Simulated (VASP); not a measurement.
All values below come from RPBE GGA, VASP's PBE PAW potentials (set 64) (plane waves; VASP).

A VASP calculation is set up with these files.

**KPOINTS**
```
Automatic mesh
0
Gamma
7 7 7
```

File POSCAR:
```
HgS
1.0
  0.0000000000   2.9250000000   2.9250000000
  2.9250000000   0.0000000000   2.9250000000
  2.9250000000   2.9250000000   0.0000000000
Hg S
1 1
direct
  0.0000000000   0.0000000000   0.0000000000
  0.2500000000   0.2500000000   0.2500000000
```

### INCAR
```
! general
SYSTEM =HgS
PREC   =Accurate
ENCUT  =520
LREAL  =F
LASPH  =T

! electronic loop
EDIFF  =1E-6
NELM   =100
ALGO   =Normal
LMAXMIX=6

! smearing
ISMEAR =0
SIGMA  =0.05

! functional
GGA    =RP

! ions
IBRION =2
NSW    =60
ISIF   =3
EDIFFG =-0.01

! output
LWAVE  =F
LCHARG =F
```

POTCAR, in this order: Hg S (PBE.64 set). Program: vasp_std.

The run wrote:

**OUTCAR**
```
 ion  position               nearest neighbor table
   1  0.000  0.000  0.000-   2 2.53   2 2.53   2 2.53   2 2.53
   2  0.250  0.250  0.250-   1 2.53   1 2.53   1 2.53   1 2.53
  LATTYP: Found a face centered cubic cell.
 ALAT       =     5.8500000000
 Subroutine PRICEL returns:
 Original cell was already a primitive cell.
 Subroutine GETGRP returns: Found 24 space group operations
The static configuration has the point symmetry T_d .
The dynamic configuration has the point symmetry T_d .
 Subroutine INISYM returns: Found 24 space group operations
 Subroutine IBZKPT returns following result:
 Found     20 irreducible k-points:

 Following reciprocal coordinates:
            Coordinates               Weight
  0.000000  0.000000  0.000000      1.000000
  0.142857  0.000000  0.000000      8.000000
  0.285714  0.000000  0.000000      8.000000
  0.428571  0.000000  0.000000      8.000000
  0.142857  0.142857  0.000000      6.000000
  0.285714  0.142857  0.000000     24.000000
  0.428571  0.142857  0.000000     24.000000
 -0.428571  0.142857  0.000000     24.000000
 -0.285714  0.142857  0.000000     24.000000
 -0.142857  0.142857  0.000000     12.000000
  0.285714  0.285714  0.000000      6.000000
  0.428571  0.285714  0.000000     24.000000
 -0.428571  0.285714  0.000000     24.000000
 -0.285714  0.285714  0.000000     12.000000
  0.428571  0.428571  0.000000      6.000000
 -0.428571  0.428571  0.000000     12.000000
  0.428571  0.285714  0.142857     24.000000
 -0.428571  0.285714  0.142857     48.000000
 -0.428571  0.428571  0.142857     24.000000
 -0.285714  0.428571  0.142857     24.000000
   k-points           NKPTS =     20   k-points in BZ     NKDIM =     20   number of bands    NBANDS=     13
   number of dos      NEDOS =    301   number of ions     NIONS =      2
   total plane-waves  NPLWV =  32768
   dimension x,y,z NGX =    32 NGY =   32 NGZ =   32
...
```

**OSZICAR**
```
       N       E                     dE             d eps       ncg     rms          rms(c)
DAV:   1     0.121915580228E+03    0.12192E+03   -0.90287E+03   520   0.127E+03
DAV:   2     0.999272145601E+00   -0.12092E+03   -0.11360E+03   570   0.291E+02
DAV:   3    -0.414894813230E+01   -0.51482E+01   -0.51230E+01   635   0.629E+01
DAV:   4    -0.419023534363E+01   -0.41287E-01   -0.41279E-01   580   0.577E+00
DAV:   5    -0.419086126716E+01   -0.62592E-03   -0.62592E-03   620   0.709E-01    0.115E+01
DAV:   6    -0.375383416222E+01    0.43703E+00   -0.90223E-01   755   0.146E+01    0.862E+00
DAV:   7    -0.374774024220E+01    0.60939E-02   -0.21428E-01   545   0.382E+00    0.373E+00
DAV:   8    -0.374768133637E+01    0.58906E-04   -0.25940E-02   560   0.243E+00    0.383E-01
DAV:   9    -0.374753580027E+01    0.14554E-03   -0.39539E-03   595   0.109E+00    0.143E-01
DAV:  10    -0.374761686714E+01   -0.81067E-04   -0.39858E-04   560   0.293E-01    0.748E-02
DAV:  11    -0.374765930304E+01   -0.42436E-04   -0.64332E-05   580   0.812E-02    0.560E-02
DAV:  12    -0.374769601112E+01   -0.36708E-04   -0.63120E-05   525   0.795E-02    0.224E-02
DAV:  13    -0.374770036518E+01   -0.43541E-05   -0.22064E-05   550   0.586E-02    0.896E-03
DAV:  14    -0.374770060375E+01   -0.23858E-06   -0.19990E-06   609   0.130E-02
   1 F= -.37477006E+01 E0= -.37475882E+01  d E =-.374770E+01
       N       E                     dE             d eps       ncg     rms          rms(c)
DAV:   1    -0.709448541464E+01   -0.33468E+01   -0.74691E+01   530   0.115E+02    0.221E+01
DAV:   2    -0.434492659511E+01    0.27496E+01   -0.61335E+00   545   0.362E+01    0.788E+00
DAV:   3    -0.395375228453E+01    0.39117E+00   -0.69866E-01   555   0.958E+00    0.758E+00
DAV:   4    -0.386274404827E+01    0.91008E-01   -0.14843E-01   525   0.377E+00    0.239E+00
DAV:   5    -0.385909353076E+01    0.36505E-02   -0.14168E-02   560   0.126E+00    0.322E-01
DAV:   6    -0.385960621547E+01   -0.51268E-03   -0.14564E-03   595   0.355E-01    0.268E-01
DAV:   7    -0.385977111066E+01   -0.16490E-03   -0.18808E-04   535   0.108E-01    0.443E-02
DAV:   8    -0.385980155679E+01   -0.30446E-04   -0.67130E-05   570   0.974E-02    0.123E-02
DAV:   9    -0.385980819713E+01   -0.66403E-05   -0.98870E-06   550   0.287E-02    0.295E-03
DAV:  10    -0.385980891387E+01   -0.71674E-06   -0.88959E-07   471   0.854E-03
   2 F= -.38598089E+01 E0= -.38596964E+01  d E =-.112108E+00
       N       E                     dE             d eps       ncg     rms          rms(c)
DAV:   1    -0.403988589001E+01   -0.18008E+00   -0.36711E+00   535   0.239E+01    0.307E+00
DAV:   2    -0.388526069932E+01    0.15463E+00   -0.37030E-01   560   0.952E+00    0.105E+00
DAV:   3    -0.386834364783E+01    0.16917E-01   -0.57119E-02   545   0.254E+00    0.102E+00
DAV:   4    -0.386748135066E+01    0.86230E-03   -0.32173E-03   530   0.669E-01    0.190E-01
DAV:   5    -0.386734273101E+01    0.13862E-03   -0.10464E-03   615   0.489E-01    0.127E-01
DAV:   6    -0.386736832538E+01   -0.25594E-04   -0.13630E-04   540   0.150E-01    0.360E-02
DAV:   7    -0.386737598255E+01   -0.76572E-05   -0.90420E-06   580   0.375E-02    0.118E-02
DAV:   8    -0.386737875522E+01   -0.27727E-05   -0.24241E-06   547   0.136E-02    0.286E-03
DAV:   9    -0.386737894421E+01   -0.18899E-06   -0.17746E-07   405   0.365E-03
   3 F= -.38673789E+01 E0= -.38672665E+01  d E =-.119678E+00
```

OUTCAR:
```
------------------------ aborting loop because EDIFF is reached ----------------------------------------
  FORCE on cell =-STRESS in cart. coord.  units (eV):
  Direction    XX          YY          ZZ          XY          YZ          ZX
  --------------------------------------------------------------------------------------
  Total        0.0119266      0.0119266      0.0119266      0.0000000      0.0000000      0.0000000
  in kB        0.3393328      0.3393328      0.3393328      0.0000000      0.0000000      0.0000000
  external PRESSURE =       0.3393328 kB  Pullay stress =       0.0000000 kB
  volume of cell :       56.31
      direct lattice vectors                 reciprocal lattice vectors
     0.000000000  3.042216723  3.042216723    -0.164353840  0.164353840  0.164353840
     3.042216723 -0.000000000  3.042216723     0.164353840 -0.164353840  0.164353840
     3.042216723  3.042216723 -0.000000000     0.164353840  0.164353840 -0.164353840
  FREE ENERGIE OF THE ION-ELECTRON SYSTEM (eV)
  ---------------------------------------------------
  free  energy   TOTEN  =        -3.8673789442 eV

  energy  without entropy=       -3.8671540560  energy(sigma->0) =       -3.86726650

 reached required accuracy - stopping structural energy minimisation
```
(Selected blocks of OUTCAR.)

File CONTCAR:
```
HgS
   1.00000000000000
     0.0000000000000000    3.0422167234847066    3.0422167234847066
     3.0422167234847066   -0.0000000000000000    3.0422167234847066
     3.0422167234847066    3.0422167234847066   -0.0000000000000000
  Hg              S
     1     1
Direct
     0.0000000000000000    0.0000000000000000    0.0000000000000000
     0.2500000000000000    0.2500000000000000    0.2500000000000000
```

Energy and stress use the plane-wave basis of the starting cell.

The compound is HgS in the zinc blende structure, metacinnabar; cinnabar is the stable form. This run relaxes it. Symmetry was kept, so distortions that lower it aren't found.
